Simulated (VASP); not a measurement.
# MoS2: the band gap up a ladder of functionals, part 2 of 8

Wanted: bands and gap of MoS2 from one functional after another. The start is a cell from a database of measured crystal structures.

VASP 6.6.1, plane waves and PAW; the level of theory is named at each step.

Still holding for the runs below: Spin-orbit coupling is off here; it would split degenerate levels.

So far, least gap on mesh and path (eV): step 2 (bands, level LDA, k 5×5×2) 0.809.

The database entry behind the starting cell differs from later determinations by our own check (about 0.3 % long), so it need not match the best structure at ambient conditions.

## Step 3: Bands with PBEsol, k 5×5×2

This step: PBEsol; plane waves and PAW (Mo_sv, S) (VASP 6.6.1).

PBEsol restores the gradient expansion of exchange and is tuned for the cells of solids.

INCAR reads:

```
SYSTEM = MoS2
PREC = Accurate
ENCUT = 400
EDIFF = 1E-06
NELM = 100
ISMEAR = 0
SIGMA = 0.02
LREAL = .FALSE.
ALGO = Normal
GGA = PS
NBANDS = 42
LASPH = .TRUE.
LORBIT = 11
LWAVE = .FALSE.
LCHARG = .FALSE.
KPAR = 4
NCORE = 2
```

POSCAR reads:

```
MoS2
1.0
    3.1690000000      0.0000000000      0.0000000000
   -1.5845000000      2.7444345046      0.0000000000
    0.0000000000      0.0000000000     12.3240000000
Mo S
2 4
Direct
    0.3333333333      0.6666666667      0.2500000000
    0.6666666667      0.3333333333      0.7500000000
    0.3333333333      0.6666666667      0.6230000000
    0.6666666667      0.3333333333      0.1230000000
    0.3333333333      0.6666666667      0.8770000000
    0.6666666667      0.3333333333      0.3770000000
```

KPOINTS reads:

```
Automatic mesh
0
Gamma
5 5 2
0 0 0
```

KPOINTS_OPT reads:

```
Line mode
16
Line-mode
Reciprocal
  0.00000000   0.00000000   0.00000000 GAMMA
  0.50000000   0.00000000   0.00000000 M

  0.50000000   0.00000000   0.00000000 M
  0.33333333   0.33333333   0.00000000 K

  0.33333333   0.33333333   0.00000000 K
  0.00000000   0.00000000   0.00000000 GAMMA

  0.00000000   0.00000000   0.00000000 GAMMA
  0.00000000   0.00000000   0.50000000 A

  0.00000000   0.00000000   0.50000000 A
  0.50000000   0.00000000   0.50000000 L

  0.50000000   0.00000000   0.50000000 L
  0.33333333   0.33333333   0.50000000 H

  0.33333333   0.33333333   0.50000000 H
  0.00000000   0.00000000   0.50000000 A

  0.50000000   0.00000000   0.50000000 L
  0.50000000   0.00000000   0.00000000 M

  0.33333333   0.33333333   0.00000000 K
  0.33333333   0.33333333   0.50000000 H
```

The projector-augmented-wave data sets are Mo_sv and S (PBE family, release 64).

Launch:

```
$ mpirun -np 8 vasp_std
```

Numbers of over 12 decimals in the logs are rounded to 6 here.

The log of the run:

```text
[banner, memory and clock lines left out]
running    8 mpi-ranks, on    1 nodes
 distrk:  each k-point on    2 cores,    4 groups
 distr:  one band on    2 cores,    1 groups

 POSCAR found type information on POSCAR MoS
 POSCAR found :  2 types and       6 ions
 [... a notice as in an earlier step ...]

 LDA part: xc-table for (Slater+PW92), standard interpolation
 POSCAR, INCAR and KPOINTS ok, starting setup
 FFT: planning ... GRIDC
 FFT: planning ... GRID_SOFT
 FFT: planning ... GRID
 WAVECAR not read
 entering main loop
       N       E                     dE             d eps       ncg     rms          rms(c)
DAV:   1     0.364244599681E+03    0.36424E+03   -0.24814E+04   920   0.955E+02
DAV:   2    -0.333329409623E+02   -0.39758E+03   -0.38191E+03  1026   0.291E+02
DAV:   3    -0.496301978466E+02   -0.16297E+02   -0.16075E+02  1008   0.559E+01
DAV:   4    -0.498563674758E+02   -0.22617E+00   -0.22582E+00  1056   0.696E+00
DAV:   5    -0.498600664846E+02   -0.36990E-02   -0.36980E-02  1018   0.877E-01    0.350E+01
DAV:   6    -0.476597728571E+02    0.22003E+01   -0.88562E+00   922   0.185E+01    0.118E+01
DAV:   7    -0.472820086570E+02    0.37776E+00   -0.41348E+00   866   0.120E+01    0.825E+00
DAV:   8    -0.468783821745E+02    0.40363E+00   -0.63729E-01   902   0.537E+00    0.254E+00
DAV:   9    -0.468827037701E+02   -0.43216E-02   -0.79349E-02  1022   0.115E+00    0.133E+00
DAV:  10    -0.468764954897E+02    0.62083E-02   -0.21216E-02   960   0.878E-01    0.283E-01
DAV:  11    -0.468765662370E+02   -0.70747E-04   -0.12560E-03   974   0.157E-01    0.120E-01
DAV:  12    -0.468764415304E+02    0.12471E-03   -0.26681E-04   964   0.827E-02    0.702E-02
DAV:  13    -0.468764470005E+02   -0.54701E-05   -0.80191E-05   948   0.384E-02    0.135E-02
DAV:  14    -0.468764479555E+02   -0.95499E-06   -0.68476E-06   912   0.111E-02
   1 F= -.46876448E+02 E0= -.46876448E+02  d E =-.893672E-40
 Start KPOINTS_OPT (optional k-point list driver)
k-point batch [1-10\144]
       N       E                     dE             ncg
DAV:   1    -0.560389348343E+03   -0.43334E+04      928
DAV:   2    -0.467684350961E+04   -0.41165E+04     1028
DAV:   3    -0.484255281353E+04   -0.16571E+03     1000
DAV:   4    -0.484504760356E+04   -0.24948E+01     1032
DAV:   5    -0.484509410084E+04   -0.46497E-01     1008
DAV:   6    -0.484509533555E+04   -0.12347E-02     1088
DAV:   7    -0.484509536943E+04   -0.33880E-04     1016
DAV:   8    -0.484509537045E+04   -0.10202E-05      792
DAV:   9    -0.484509537052E+04   -0.77895E-07      688
[...]
k-point batch [141-144\144]
       N       E                     dE             ncg
DAV:   1     0.113637490998E+05   -0.80911E+04      368
DAV:   2     0.981899434676E+04   -0.15448E+04      394
DAV:   3     0.975734730653E+04   -0.61647E+02      420
DAV:   4     0.975659390569E+04   -0.75340E+00      384
DAV:   5     0.975658195504E+04   -0.11951E-01      384
DAV:   6     0.975658166992E+04   -0.28512E-03      408
DAV:   7     0.975658166383E+04   -0.60832E-05      384
DAV:   8     0.975658166369E+04   -0.14637E-06      280
```

It took 18 s on 8 MPI ranks of Intel Xeon 6975P-C (Granite Rapids), shared host; peak memory 1.7 GiB; 2.3 min of CPU time.

OUTCAR, selected parts (step 3):

```text
 Found     10 irreducible k-points:

   NELECT =      52.0000    total number of electrons

 E-fermi :   7.5920

 k-point     1 :       0.0000    0.0000    0.0000
  band No.  band energies     occupation
    ...
     22       5.2863      2.00000
     23       5.2863      2.00000
     24       6.2319      2.00000
     25       6.2372      2.00000
     26       7.4089      2.00000
     27       9.5161      0.00000
     28       9.5161      0.00000
     29       9.5443      0.00000
     30       9.5443      0.00000
     31       9.6945      0.00000
    ...

 k-point     2 :       0.2000   -0.0000    0.0000
  band No.  band energies     occupation
    ...
     22       4.7410      2.00000
     23       5.2706      2.00000
     24       6.0950      2.00000
     25       6.1256      2.00000
     26       6.3544      2.00000
     27       8.7094      0.00000
     28       9.1567      0.00000
     29       9.3022      0.00000
     30       9.3841      0.00000
     31       9.4569      0.00000
    ...

  Total       -2.3612237     -2.3612237     -1.7336568      0.0000000     -0.0000000      0.0000000
  in kB      -35.2956285    -35.2956285    -25.9147432      0.0000000     -0.0000000      0.0000000
  external PRESSURE =     -32.1686668 kB  Pullay stress =       0.0000000 kB

 POSITION                                       TOTAL-FORCE (eV/Angst)
 -----------------------------------------------------------------------------------
     -0.00000      1.82962      3.08100         0.000000      0.000000      0.000000
      1.58450      0.91481      9.24300         0.000000     -0.000000      0.000000
     -0.00000      1.82962      7.67785        -0.000000     -0.000000      0.303192
      1.58450      0.91481      1.51585         0.000000     -0.000000      0.303192
     -0.00000      1.82962     10.80815        -0.000000      0.000000     -0.303192
      1.58450      0.91481      4.64615         0.000000      0.000000     -0.303192
 -----------------------------------------------------------------------------------
    total drift:                               -0.000000      0.000000     -0.000000

  FREE ENERGIE OF THE ION-ELECTRON SYSTEM (eV)
  ---------------------------------------------------
  free  energy   TOTEN  =       -46.8764479555 eV

  energy  without entropy=      -46.8764479555  energy(sigma->0) =      -46.87644796

 total charge
# of ion       s       p       d       tot
------------------------------------------
    1        2.293   6.221   3.955  12.469
    2        2.293   6.221   3.955  12.469
    3        1.358   2.314   0.000   3.672
    4        1.358   2.314   0.000   3.672
    5        1.358   2.314   0.000   3.672
    6        1.358   2.314   0.000   3.672
--------------------------------------------------
tot         10.020  21.698   7.910  39.628

[... 9 parts as in an earlier step ...]

[... 5 further parts left out ...]
```

The PAW data sets were made with PBE, which is usual practice but a small mismatch for other functionals. At this level the cell is under a tension of 3.2 GPa, so at these settings it is away from equilibrium.

This step gave:

* free energy (TOTEN): -46.88 eV
* Fermi energy: 7.592 eV
* pressure: -3.217 GPa
* least gap on mesh and path: 0.8438 eV
* least direct gap on mesh and path: 1.656 eV

Electronic bands along the path, in eV, zero at the valence-band top; v1 is the highest filled band, c1 the lowest empty one:

```
          point     v4     v3     v2     v1    c1    c2    c3    c4
              Γ  -2.12  -1.18  -1.17   0.00  2.11  2.11  2.14  2.14
0.47 of the way  -2.25  -1.50  -1.42  -1.29  1.20  1.64  1.87  1.99
              M  -1.72  -1.51  -1.42  -1.29  1.61  1.65  1.99  2.27
0.47 of the way  -2.78  -2.33  -1.12  -0.93  1.48  1.60  2.25  2.45
              K  -2.69  -2.69  -0.78  -0.61  1.05  1.05  1.79  2.84
0.47 of the way  -1.81  -1.70  -1.50  -1.48  0.84  1.64  1.75  1.82
              Γ  -2.12  -1.18  -1.17   0.00  2.11  2.11  2.14  2.14
0.53 of the way  -2.13  -1.90  -0.60  -0.07  2.11  2.11  2.12  2.12
              A  -2.15  -2.15  -0.27  -0.27  2.11  2.11  2.11  2.11
0.53 of the way  -2.13  -2.13  -1.48  -1.48  1.55  1.55  1.66  1.66
              L  -1.61  -1.61  -1.35  -1.35  1.63  1.63  2.14  2.14
0.47 of the way  -2.59  -2.59  -1.01  -1.01  1.54  1.54  2.30  2.30
              H  -2.88  -2.88  -0.70  -0.70  1.05  1.05  2.27  2.27
0.53 of the way  -1.70  -1.70  -1.43  -1.43  1.23  1.23  1.80  1.80
              A  -2.15  -2.15  -0.27  -0.27  2.11  2.11  2.11  2.11
      jump to L  -1.61  -1.61  -1.35  -1.35  1.63  1.63  2.14  2.14
0.47 of the way  -1.68  -1.55  -1.40  -1.31  1.61  1.64  2.05  2.23
              M  -1.72  -1.51  -1.42  -1.29  1.61  1.65  1.99  2.27
      jump to K  -2.69  -2.69  -0.78  -0.61  1.05  1.05  1.79  2.84
0.47 of the way  -2.76  -2.76  -0.76  -0.64  1.05  1.05  1.91  2.69
              H  -2.88  -2.88  -0.70  -0.70  1.05  1.05  2.27  2.27
```

Of the projections kept (Mo, S), the largest for each band there; the rest of the weight can lie on other orbitals:

```
point       v4       v3       v2       v1       c1       c2       c3       c4
    Γ  Mo 0.63  Mo 0.86   S 0.95  Mo 0.70  Mo 0.50  Mo 0.50   S 0.52   S 0.52
    M   S 0.84   S 0.82  Mo 0.64  Mo 0.73  Mo 0.97  Mo 0.96  Mo 0.92  Mo 0.90
    K   S 0.66   S 0.66  Mo 0.86  Mo 0.83  Mo 0.92  Mo 0.92  Mo 0.82  Mo 0.80
    Γ  Mo 0.63  Mo 0.86   S 0.95  Mo 0.70  Mo 0.50  Mo 0.50   S 0.52   S 0.52
    A  Mo 0.62  Mo 0.62  Mo 0.65  Mo 0.65   S 0.51   S 0.51   S 0.51   S 0.51
    L   S 0.83   S 0.83  Mo 0.69  Mo 0.69  Mo 0.96  Mo 0.96  Mo 0.91  Mo 0.91
```

Force by atom:

```
atom  x (eV/Å)  y (eV/Å)  z (eV/Å)   size
 Mo1     0.000     0.000     0.000  0.000
 Mo2     0.000     0.000     0.000  0.000
  S3     0.000     0.000     0.303  0.303
  S4     0.000     0.000     0.303  0.303
  S5     0.000     0.000    -0.303  0.303
  S6     0.000     0.000    -0.303  0.303
```

The gap is 0.84 eV, indirect, from Γ to a point between the labelled ones. Against LDA that is +0.03 eV; the cost is about the same.

## Step 4: Bands with PBE, k 5×5×2

This step: PBE; plane waves and PAW (Mo_sv, S) (VASP 6.6.1).

PBE, the usual starting point, adds the gradient of the density.

Changes to INCAR since step 3:

```diff
@@ -9,3 +9,3 @@
 ALGO = Normal
-GGA = PS
+GGA = PE
 NBANDS = 42
```

POSCAR is that of step 3.

KPOINTS is that of step 3.

KPOINTS_OPT is that of step 3.

Launch:

```
$ mpirun -np 8 vasp_std
```

The log of the run:

```text
[banner, memory and clock lines left out]
running    8 mpi-ranks, on    1 nodes
[...]
LDA part: xc-table for (Slater+PW92), standard interpolation
 POSCAR, INCAR and KPOINTS ok, starting setup
[...]
entering main loop
       N       E                     dE             d eps       ncg     rms          rms(c)
DAV:   1     0.369086238262E+03    0.36909E+03   -0.24874E+04   920   0.956E+02
DAV:   2    -0.300046183663E+02   -0.39909E+03   -0.38329E+03  1026   0.292E+02
DAV:   3    -0.463391090122E+02   -0.16334E+02   -0.16112E+02  1016   0.560E+01
DAV:   4    -0.465655373900E+02   -0.22643E+00   -0.22610E+00  1056   0.698E+00
[...]
DAV:  13    -0.436086172377E+02   -0.15877E-04   -0.10165E-04   910   0.432E-02    0.106E-02
DAV:  14    -0.436086192646E+02   -0.20269E-05   -0.78178E-06   934   0.116E-02    0.886E-03
DAV:  15    -0.436086198248E+02   -0.56022E-06   -0.19687E-06   808   0.555E-03
   1 F= -.43608620E+02 E0= -.43608620E+02  d E =-.161704E-49
 Start KPOINTS_OPT (optional k-point list driver)
k-point batch [1-10\144]
       N       E                     dE             ncg
DAV:   1    -0.516660509746E+03   -0.42897E+04      928
DAV:   2    -0.464389562029E+04   -0.41272E+04     1028
DAV:   3    -0.480952730543E+04   -0.16563E+03     1008
DAV:   4    -0.481204189846E+04   -0.25146E+01     1024
DAV:   5    -0.481209054839E+04   -0.48650E-01     1008
DAV:   6    -0.481209188079E+04   -0.13324E-02     1104
DAV:   7    -0.481209191690E+04   -0.36110E-04     1008
DAV:   8    -0.481209191809E+04   -0.11920E-05      800
DAV:   9    -0.481209191817E+04   -0.75575E-07      680
[...]
k-point batch [141-144\144]
       N       E                     dE             ncg
DAV:   1     0.113822709748E+05   -0.80726E+04      368
DAV:   2     0.983296172649E+04   -0.15493E+04      384
DAV:   3     0.977075823475E+04   -0.62203E+02      422
DAV:   4     0.976997165460E+04   -0.78658E+00      384
DAV:   5     0.976995889154E+04   -0.12763E-01      400
DAV:   6     0.976995858975E+04   -0.30179E-03      400
DAV:   7     0.976995858296E+04   -0.67881E-05      400
DAV:   8     0.976995858280E+04   -0.16662E-06      272
```

It took 18 s on 8 MPI ranks; peak memory 1.7 GiB; 2.3 min of CPU time.

Parts of OUTCAR (step 4):

```text
  Total        0.9737300      0.9737300      1.2389715      0.0000000      0.0000000      0.0000000
  in kB       14.5553386     14.5553386     18.5201748      0.0000000      0.0000000      0.0000000
  external PRESSURE =      15.8769507 kB  Pullay stress =       0.0000000 kB

 POSITION                                       TOTAL-FORCE (eV/Angst)
 -----------------------------------------------------------------------------------
     -0.00000      1.82962      3.08100        -0.000000     -0.000000      0.000000
      1.58450      0.91481      9.24300         0.000000      0.000000      0.000000
     -0.00000      1.82962      7.67785         0.000000      0.000000      0.068073
      1.58450      0.91481      1.51585        -0.000000      0.000000      0.068073
     -0.00000      1.82962     10.80815         0.000000      0.000000     -0.068073
      1.58450      0.91481      4.64615        -0.000000     -0.000000     -0.068073
 -----------------------------------------------------------------------------------
    total drift:                               -0.000000      0.000000     -0.000000

  FREE ENERGIE OF THE ION-ELECTRON SYSTEM (eV)
  ---------------------------------------------------
  free  energy   TOTEN  =       -43.6086198248 eV

  energy  without entropy=      -43.6086198248  energy(sigma->0) =      -43.60861982

[... 2 parts as in an earlier step ...]

[... 1 further part left out ...]
[key lines of the parts left out:]
E-fermi :   7.6902
```

The electronic bands at the labelled points (eV, zero at the valence-band top; v1 is the highest filled band, c1 the lowest empty one):

```
          point     v4     v3     v2     v1    c1    c2    c3    c4
              Γ  -2.12  -1.18  -1.14   0.00  2.11  2.11  2.14  2.14
0.47 of the way  -2.24  -1.51  -1.39  -1.27  1.24  1.65  1.86  2.03
              M  -1.72  -1.52  -1.39  -1.27  1.61  1.66  2.01  2.27
0.47 of the way  -2.77  -2.34  -1.09  -0.91  1.49  1.61  2.26  2.45
              K  -2.70  -2.70  -0.76  -0.59  1.06  1.06  1.86  2.85
0.47 of the way  -1.81  -1.71  -1.49  -1.46  0.89  1.65  1.76  1.86
              Γ  -2.12  -1.18  -1.14   0.00  2.11  2.11  2.14  2.14
0.53 of the way  -2.12  -1.88  -0.60  -0.07  2.11  2.11  2.13  2.13
              A  -2.14  -2.14  -0.26  -0.26  2.12  2.12  2.12  2.12
0.53 of the way  -2.12  -2.12  -1.45  -1.45  1.58  1.58  1.66  1.66
              L  -1.62  -1.62  -1.32  -1.32  1.63  1.63  2.15  2.15
0.47 of the way  -2.59  -2.59  -0.99  -0.99  1.55  1.55  2.32  2.32
              H  -2.88  -2.88  -0.68  -0.68  1.07  1.07  2.32  2.32
0.53 of the way  -1.70  -1.70  -1.41  -1.41  1.26  1.26  1.81  1.81
              A  -2.14  -2.14  -0.26  -0.26  2.12  2.12  2.12  2.12
      jump to L  -1.62  -1.62  -1.32  -1.32  1.63  1.63  2.15  2.15
0.47 of the way  -1.69  -1.55  -1.37  -1.28  1.62  1.65  2.06  2.23
              M  -1.72  -1.52  -1.39  -1.27  1.61  1.66  2.01  2.27
      jump to K  -2.70  -2.70  -0.76  -0.59  1.06  1.06  1.86  2.85
0.47 of the way  -2.77  -2.77  -0.74  -0.62  1.06  1.06  1.97  2.72
              H  -2.88  -2.88  -0.68  -0.68  1.07  1.07  2.32  2.32
```

Of the projections kept (Mo, S), the largest for each band there; the rest of the weight can lie on other orbitals:

```
point       v4       v3       v2       v1       c1       c2       c3       c4
    Γ  Mo 0.62   S 0.95  Mo 0.86  Mo 0.71  Mo 0.50  Mo 0.50   S 0.52   S 0.52
    M   S 0.84   S 0.83  Mo 0.65  Mo 0.73  Mo 0.97  Mo 0.96  Mo 0.92  Mo 0.90
    K   S 0.66   S 0.66  Mo 0.86  Mo 0.83  Mo 0.92  Mo 0.92  Mo 0.81  Mo 0.80
    Γ  Mo 0.62   S 0.95  Mo 0.86  Mo 0.71  Mo 0.50  Mo 0.50   S 0.52   S 0.52
    A  Mo 0.62  Mo 0.62  Mo 0.65  Mo 0.65   S 0.51   S 0.51   S 0.51   S 0.51
    L   S 0.83   S 0.83  Mo 0.69  Mo 0.69  Mo 0.96  Mo 0.96  Mo 0.91  Mo 0.91
```

The gap is 0.89 eV, indirect, from Γ to a point between the labelled ones. Against LDA that is +0.08 eV; the cost is about the same.

(Part 2 of 8 ends here.)

[Lines on the potential files, build, host, timing and source positions are cut from VASP's logs without a mark.]

[Logs are printed without paths, hosts, clocks, repeated set-up lines and the standing remarks that a program may print on its own settings, such as how far it seeks lower states.]

[Hosts, paths, dates, database ids (printed as entryN), source tags and the programs' standing remarks are cut or masked in the printed files.]

[A measured line is paired with the nearest computed mode of its activity, which favours agreement.]

[In band tables of VASP the shares of atoms and orbitals are scaled to a sum of 1 inside the atoms' spheres.]
